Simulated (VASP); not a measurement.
# PN: bond curve in the RPA

PN, molecule in box, 2 atoms in the cell. PBE, RPA total energies; PAW potentials N_GW, P_GW (PBE set).

## Input

INCAR.step1:
```
SYSTEM = PN
ISMEAR   = 0              ! smearing method
SIGMA    = 0.01           ! smearing width, eV
EDIFF    = 1E-8           ! SCF threshold, eV
PREC     = Accurate       ! precision mode
LASPH    = .TRUE.         ! aspherical terms in the spheres
LREAL    = .FALSE.        ! projectors in reciprocal space
LCHARG   = .FALSE.        ! write CHGCAR
ENCUT    = 450            ! plane-wave cutoff, eV
GGA      = PE             ! functional
LWAVE    = .TRUE.         ! write WAVECAR
ALGO     = Normal         ! electronic algorithm
```

INCAR.step2, as INCAR.step1 but for:
```
- LWAVE = .TRUE.
- ALGO = Normal
+ ALGO = Eigenval
+ NELM = 1
+ LWAVE = .FALSE.
+ PRECFOCK = Fast
+ LHFCALC = .TRUE.
+ AEXX = 1.0
+ ALDAC = 0.0
+ AGGAC = 0.0
+ HFRCUT = -1
```

INCAR.step3, as INCAR.step2 but for:
```
- ALGO = Eigenval
- NELM = 1
- LHFCALC = .TRUE.
- AEXX = 1.0
- ALDAC = 0.0
- AGGAC = 0.0
- HFRCUT = -1
+ ALGO = ACFDT
+ NOMEGA = 8
```

KPOINTS:
```
k-points
0
Gamma
  1 1 1
```

POSCAR.step1:
```
PN
1.0
    6.0000000000      0.0000000000      0.0000000000
    0.0000000000      6.0000000000      0.0000000000
    0.0000000000      0.0000000000      6.4000000000
N P
1 1
Direct
    0.5000000000      0.5000000000      0.3905156250
    0.5000000000      0.5000000000      0.6094843750
```

POSCAR.step4:
```
PN
1.0
    6.0000000000      0.0000000000      0.0000000000
    0.0000000000      6.0000000000      0.0000000000
    0.0000000000      0.0000000000      6.4000000000
N P
1 1
Direct
    0.5000000000      0.5000000000      0.3835234375
    0.5000000000      0.5000000000      0.6164765625
```

POSCAR.step7:
```
PN
1.0
    6.0000000000      0.0000000000      0.0000000000
    0.0000000000      6.0000000000      0.0000000000
    0.0000000000      0.0000000000      6.4000000000
N P
1 1
Direct
    0.5000000000      0.5000000000      0.3777031250
    0.5000000000      0.5000000000      0.6222968750
```

POSCAR.step10:
```
PN
1.0
    6.0000000000      0.0000000000      0.0000000000
    0.0000000000      6.0000000000      0.0000000000
    0.0000000000      0.0000000000      6.4000000000
N P
1 1
Direct
    0.5000000000      0.5000000000      0.3695468750
    0.5000000000      0.5000000000      0.6304531250
```

POSCAR.step13:
```
PN
1.0
    6.0000000000      0.0000000000      0.0000000000
    0.0000000000      6.0000000000      0.0000000000
    0.0000000000      0.0000000000      6.4000000000
N P
1 1
Direct
    0.5000000000      0.5000000000      0.3485859375
    0.5000000000      0.5000000000      0.6514140625
```

Commands (each step's output is kept before the next begins):
```
cat potpaw_PBE.64/N_GW/POTCAR potpaw_PBE.64/P_GW/POTCAR > POTCAR
cp INCAR.step1 INCAR
cp POSCAR.step1 POSCAR
mpirun -np 8 vasp_gam > vasp.out
cp INCAR.step2 INCAR
mpirun -np 8 vasp_gam > vasp.out
rm WAVECAR CHG
cp INCAR.step3 INCAR
mpirun -np 8 vasp_gam > vasp.out
rm WAVECAR CHG
cp INCAR.step1 INCAR
cp POSCAR.step4 POSCAR
mpirun -np 8 vasp_gam > vasp.out
cp INCAR.step2 INCAR
mpirun -np 8 vasp_gam > vasp.out
rm WAVECAR CHG
cp INCAR.step3 INCAR
mpirun -np 8 vasp_gam > vasp.out
rm WAVECAR CHG
cp INCAR.step1 INCAR
cp POSCAR.step7 POSCAR
mpirun -np 8 vasp_gam > vasp.out
cp INCAR.step2 INCAR
mpirun -np 8 vasp_gam > vasp.out
rm WAVECAR CHG
cp INCAR.step3 INCAR
mpirun -np 8 vasp_gam > vasp.out
rm WAVECAR CHG
cp INCAR.step1 INCAR
cp POSCAR.step10 POSCAR
mpirun -np 8 vasp_gam > vasp.out
cp INCAR.step2 INCAR
mpirun -np 8 vasp_gam > vasp.out
rm WAVECAR CHG
cp INCAR.step3 INCAR
mpirun -np 8 vasp_gam > vasp.out
rm WAVECAR CHG
cp INCAR.step1 INCAR
cp POSCAR.step13 POSCAR
mpirun -np 8 vasp_gam > vasp.out
cp INCAR.step2 INCAR
mpirun -np 8 vasp_gam > vasp.out
rm WAVECAR CHG
cp INCAR.step3 INCAR
mpirun -np 8 vasp_gam > vasp.out
```

## Result

- RPA: depth below the longest distance (meV/atom): 1307
- PBE: depth below the longest distance (meV/atom): 1409

Energy from the last point (meV/atom) against distance:

| A, bond length | PBE | Exact exchange, no correlation | RPA |
|---|---|---|---|
| 1.401 | -1229 | -2367 | -1089 |
| 1.491 | -1407 | -2367 | -1299 |
| 1.565 | -1348 | -2151 | -1267 |
| 1.67 | -1076 | -1651 | -1010 |
| 1.938 | 0 | 0 | 0 |

Distance at the minimum: RPA 1.51 Å, PBE 1.50 Å.

Limits: The box is 6 Å wide, so the molecule feels its copies and the curve isn't quite that of a free one.

VASP 6.6.1 took 303 s on 8 cores (Intel Xeon Platinum 8559C (Emerald Rapids)), a shared host.
